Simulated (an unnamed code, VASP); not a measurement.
# Si5C3: VASP beside the unnamed code

One calculation is typed for both programs; each brings its own data sets. How far apart do they land? The cell is generated by rule, not measured, and may not be a known phase. The cell is taken from a series of runs on this material, whose earlier steps may have relaxed, scaled, displaced or heated it; both programs get it as it stands.

Method: plane waves, with VASP 6.6.1 beside it; LDA, in the unnamed code.

The structure was built from a prototype and need not be the compound's stable phase.

## 1. Set-up

Symmetry: Cmm2, No. 35, orthorhombic system. Conventional cell: a = 5.783 Å, b = 6.623 Å, c = 5.042 Å, α = 90.00°, β = 90.00°, γ = 90.00°. Nearest to C lie 1 C at 1.56 Å and 3 Si at 1.90 to 1.94 Å. Nearest to C lie 2 C at 1.56 Å and 2 Si at 1.96 Å. Nearest to Si lie 1 C at 1.96 Å and 3 Si at 2.25 to 2.34 Å. Nearest to Si lie 2 C at 1.90 Å and 2 Si at 2.25 Å. Si has 2 C at 1.94 Å and 2 Si at 2.34 Å nearest. Farther neighbours are not listed.

## 2. VASP: relaxation of cell and atoms, LDA

The relaxed volume is the usual yardstick between codes: in a stiff, nearly cubic crystal its relative difference is about their pressure difference at one cell divided by the bulk modulus.

Lines of VASP's logs that name or quote its potential files are left out.

Contents of INCAR:

```
SYSTEM = Si5C3
PREC = Accurate
ENCUT = 600
EDIFF = 1E-07
NELM = 120
ISMEAR = 0
SIGMA = 0.02
LREAL = .FALSE.
ALGO = Normal
GGA = CA
NBANDS = 24
LORBIT = 11
LWAVE = .FALSE.
LCHARG = .FALSE.
ISIF = 3
IBRION = 2
NSW = 80
EDIFFG = -0.005
LASPH = .TRUE.
GGA_COMPAT = .FALSE.
NELMIN = 4
KPAR = 2
```

Contents of POSCAR:

```
Si5C3
1.0
    4.3861170000     -0.2969770000      0.0000000000
   -0.2969770000      4.3861170000      0.0000000000
    0.0000000000      0.0000000000      5.0422900000
C Si
3 5
Direct
    0.0244728720      0.0244728720      0.0178448681
    0.4755268834      0.4755268834      0.0178448681
    0.2500000000      0.2500000000      0.1860718047
    0.4614939242      0.0385058313      0.4576450383
    0.0385058313      0.4614939242      0.4576450383
    0.7500000000      0.7500000000      0.2233304709
    0.7499998777      0.2499998777      0.8198092533
    0.2499998777      0.7499998777      0.8198092533
```

Contents of KPOINTS:

```
Automatic mesh
0
Gamma
6 6 6
0 0 0
```

PAW data sets: C and Si (LDA family, release 64).

The run is started by

```console
> mpirun -np 2 vasp_std
```

Numbers of over 12 decimals in the logs are rounded to 6 here.

The program printed:

```text
[banner, memory and clock lines left out]
running    2 mpi-ranks, on    1 nodes
 distrk:  each k-point on    1 cores,    2 groups
 distr:  one band on    1 cores,    1 groups

 POSCAR found type information on POSCAR C Si
 POSCAR found :  2 types and       8 ions
 LDA part: xc-table for (Slater(with rela. corr.)+CA(PZ))
 , standard interpolation
 POSCAR, INCAR and KPOINTS ok, starting setup
 FFT: planning ... GRIDC
 FFT: planning ... GRID_SOFT
 FFT: planning ... GRID
 WAVECAR not read
 entering main loop
       N       E                     dE             d eps       ncg     rms          rms(c)
DAV:   1     0.809200517429E+02    0.80920E+02   -0.14984E+04  2496   0.131E+03
DAV:   2    -0.523749161990E+02   -0.13329E+03   -0.12382E+03  3224   0.198E+02
DAV:   3    -0.604068297976E+02   -0.80319E+01   -0.78418E+01  3304   0.469E+01
DAV:   4    -0.605596124874E+02   -0.15278E+00   -0.15256E+00  3112   0.734E+00
DAV:   5    -0.605634135695E+02   -0.38011E-02   -0.37993E-02  3472   0.106E+00    0.137E+01
DAV:   6    -0.567723209157E+02    0.37911E+01   -0.10732E+01  3024   0.190E+01    0.757E+00
DAV:   7    -0.566866652216E+02    0.85656E-01   -0.25473E+00  3040   0.870E+00    0.339E+00
DAV:   8    -0.566154889859E+02    0.71176E-01   -0.19134E-01  3152   0.238E+00    0.121E+00
DAV:   9    -0.566051308205E+02    0.10358E-01   -0.31564E-02  3192   0.110E+00    0.246E-01
DAV:  10    -0.566050764303E+02    0.54390E-04   -0.26602E-03  3192   0.290E-01    0.108E-01
DAV:  11    -0.566050500087E+02    0.26422E-04   -0.27065E-04  3184   0.857E-02    0.336E-02
DAV:  12    -0.566050418885E+02    0.81202E-05   -0.60519E-05  3264   0.423E-02    0.194E-02
DAV:  13    -0.566050407410E+02    0.11475E-05   -0.68839E-06  3112   0.170E-02    0.437E-03
DAV:  14    -0.566050407190E+02    0.22024E-07   -0.11404E-06  3280   0.555E-03    0.236E-03
DAV:  15    -0.566050407136E+02    0.53919E-08   -0.51761E-08  2104   0.145E-03
   1 F= -.56605041E+02 E0= -.56604286E+02  d E =-.566050E+02
[...]
2 F= -.56605100E+02 E0= -.56604335E+02  d E =-.591787E-04
[...]
3 F= -.56605141E+02 E0= -.56604380E+02  d E =-.100541E-03
 curvature:  -0.30 expect dE=-0.622E-05 dE for cont linesearch -0.237E-08
 trial: gam= 0.06679 g(F)=  0.128E-04 g(S)=  0.759E-05 ort =-0.160E-05 (trialstep = 0.922E+00)
 search vector abs. value=  0.217E-04
 bond charge predicted
       N       E                     dE             d eps       ncg     rms          rms(c)
DAV:   1    -0.566051532056E+02   -0.11922E-04   -0.62278E-04  2648   0.157E-01    0.134E-02
DAV:   2    -0.566051516845E+02    0.15211E-05   -0.24280E-05  3216   0.322E-02    0.531E-03
DAV:   3    -0.566051512266E+02    0.45792E-06   -0.35176E-06  3104   0.103E-02    0.234E-03
DAV:   4    -0.566051511287E+02    0.97879E-07   -0.58708E-07  3160   0.464E-03
   4 F= -.56605151E+02 E0= -.56604386E+02  d E =-.987389E-05
 trial-energy change:   -0.000010  1 .order   -0.000010   -0.000019   -0.000002
 step:   1.0114(harm=  1.0114)  dis= 0.00033  next Energy=   -56.605152 (dE=-0.103E-04)
 reached required accuracy - stopping structural energy minimisation
```

Hardware: 2 MPI ranks of Intel Xeon Platinum 8375C at 2.90GHz (Ice Lake), shared host.

Parts of OUTCAR (step 2):

```text
ion  position               nearest neighbor table
   1  0.024  0.024  0.018-   3 1.56   6 1.90   7 1.94   8 1.94
   2  0.476  0.476  0.018-   3 1.56   6 1.90   7 1.94   8 1.94
   3  0.250  0.250  0.186-   2 1.56   1 1.56   4 1.96   5 1.96
   4  0.461  0.039  0.458-   3 1.96   6 2.25   7 2.34   8 2.34   5 2.80   5 2.94   5 2.94
   5  0.039  0.461  0.458-   3 1.96   6 2.25   8 2.34   7 2.34   4 2.80   4 2.94   4 2.94
   6  0.750  0.750  0.223-   1 1.90   2 1.90   4 2.25   5 2.25   7 3.00   8 3.00   7 3.00   8 3.00

  LATTYP: Found a base centered orthorhombic cell.
 ALAT       =     5.7829172464
 B/A-ratio  =     1.1452515688
 C/A-ratio  =     0.8719284377

 Subroutine GETGRP returns: Found  4 space group operations
 (whereof  2 operations were pure point group operations)

The static configuration has the point symmetry C_1h.
 The point group associated with its full space group is C_2v.

 Found     52 irreducible k-points:

   k-points           NKPTS =     52   k-points in BZ     NKDIM =     52   number of bands    NBANDS=     24

   dimension x,y,z NGX =    36 NGY =   36 NGZ =   40
   dimension x,y,z NGXF=    72 NGYF=   72 NGZF=   80

   ENCUT  =  600.0 eV  44.10 Ry    6.64 a.u.   8.78  8.78 10.07*2*pi/ulx,y,z

   NELECT =      32.0000    total number of electrons

 k-points in reciprocal lattice and weights: Automatic mesh
   0.00000000  0.00000000  0.00000000       0.005
   0.16666667  0.00000000  0.00000000       0.019
   0.33333333  0.00000000  0.00000000       0.019
   0.50000000  0.00000000  0.00000000       0.009
   0.16666667  0.16666667  0.00000000       0.009
   0.33333333  0.16666667  0.00000000       0.019
   0.50000000  0.16666667  0.00000000       0.019
  -0.33333333  0.16666667  0.00000000       0.019
  -0.16666667  0.16666667  0.00000000       0.009
[...]
-0.33333333  0.33333333  0.50000000       0.009
   0.50000000  0.50000000  0.50000000       0.005

 average (electrostatic) potential at core
       1 -50.4963       2 -50.4964       3 -51.0422       4 -82.1958       5 -82.1958
       6 -81.9779       7 -82.5618       8 -82.5618

 E-fermi :   9.3173

 k-point     1 :       0.0000    0.0000    0.0000
  band No.  band energies     occupation
    ...
     15       8.2448      2.00000
     16       8.2821      2.00000
     17       9.0021      2.00000
     18       9.0492      2.00000
     19       9.0932      2.00000
     20       9.4469      0.00000
     21      11.2027      0.00000
     22      11.7597      0.00000
     23      12.4245      0.00000
     24      12.5366      0.00000

 k-point     2 :       0.1667    0.0000    0.0000
  band No.  band energies     occupation
    ...
     14       7.5831      2.00000
     15       8.0405      2.00000
     16       8.6888      2.00000
     17       8.7537      2.00000
     18       9.2822      1.98688
     19       9.9329      0.00000
     20      10.3880      0.00000
     21      11.1219      0.00000
     22      11.7808      0.00000
     23      12.7563      0.00000
    ...

 k-point     3 :       0.3333    0.0000    0.0000
  band No.  band energies     occupation
    ...
     13       5.6894      2.00000
     14       6.8589      2.00000
     15       7.2866      2.00000
     16       8.8779      2.00000
     17       9.1003      2.00000
     18       9.5621      0.00000
     19      10.8697      0.00000
     20      11.3495      0.00000
     21      11.5959      0.00000
     22      12.7634      0.00000
    ...

  Total        0.0023961      0.0023961     -0.0061786      0.0096028      0.0000000      0.0000000
  in kB        0.0397201      0.0397201     -0.1024229      0.1591858      0.0000000      0.0000000
  external PRESSURE =      -0.0076609 kB  Pullay stress =       0.0000000 kB

  energy-cutoff  :      600.00
  volume of cell :       96.65
      direct lattice vectors                 reciprocal lattice vectors
     4.387512814 -0.297009721 -0.000000000     0.228968817  0.015499890  0.000000000
    -0.297009721  4.387512814  0.000000000     0.015499890  0.228968817  0.000000000
    -0.000000000 -0.000000000  5.043849078     0.000000000 -0.000000000  0.198261285

 POSITION                                       TOTAL-FORCE (eV/Angst)
 -----------------------------------------------------------------------------------
      0.09946      0.09946      0.08968         0.000619      0.000619      0.001052
      1.94579      1.94579      0.08968        -0.000619     -0.000619      0.001052
      1.02263      1.02263      0.93922        -0.000000     -0.000000      0.000788
      2.01375      0.03150      2.30880        -0.000954      0.000954     -0.000064
      0.03150      2.01375      2.30880         0.000954     -0.000954     -0.000064
      3.06788      3.06788      1.12715        -0.000000     -0.000000      0.000278
      3.21638      0.87412      4.13411         0.000000     -0.000000     -0.001520
      0.87412      3.21638      4.13411         0.000000     -0.000000     -0.001520
 -----------------------------------------------------------------------------------
    total drift:                               -0.000095     -0.000095     -0.000075

  FREE ENERGIE OF THE ION-ELECTRON SYSTEM (eV)
  ---------------------------------------------------
  free  energy   TOTEN  =       -56.6051511287 eV

  energy  without entropy=      -56.6036204055  energy(sigma->0) =      -56.60438577

 reached required accuracy - stopping structural energy minimisation

 total charge
# of ion       s       p       d       tot
------------------------------------------
    1        0.834   1.623   0.000   2.457
    2        0.834   1.623   0.000   2.457
    3        0.835   1.592   0.000   2.427
    4        0.765   0.952   0.000   1.717
    5        0.765   0.952   0.000   1.717
    6        0.749   1.014   0.000   1.764
    7        0.742   0.914   0.000   1.656
    8        0.742   0.914   0.000   1.656
--------------------------------------------------
tot          6.266   9.584   0.000  15.850

[... 3 further parts left out ...]
```

CONTCAR:

```
Si5C3
   1.00000000000000
     4.3875128140942339   -0.2970097206832130   -0.0000000000000000
    -0.2970097206832130    4.3875128140942339    0.0000000000000000
    -0.0000000000000000   -0.0000000000000000    5.0438490783829870
  C               Si
     3     5
Direct
     0.0243158593177234    0.0243158593177234    0.0177790921188218
     0.4756838960822742    0.4756838960822742    0.0177790921188218
     0.2500000000000000    0.2500000000000000    0.1862115890902895
     0.4615749870940583    0.0384247684059410    0.4577458770596365
     0.0384247684059410    0.4615749870940583    0.4577458770596365
     0.7500000000000000    0.7500000000000000    0.2234694623551418
     0.7499998776999988    0.2499998776999988    0.8196348025988275
     0.2499998776999988    0.7499998776999988    0.8196348025988275
```

The run keeps the 4 symmetry operations of its start, so it cannot find a distortion of lower symmetry.

(Continued in part 2 of 2.)

[Lines on the potential files, build, host, timing and source positions are cut from VASP's logs without a mark.]

[Logs are printed without paths, hosts, clocks, repeated set-up lines and the standing remarks that a program may print on its own settings, such as how far it seeks lower states.]

[Hosts, paths, dates, database ids (printed as entryN), source tags and the programs' standing remarks are cut or masked in the printed files.]

[VASP runs that did not converge can be left out without a line of their own.]
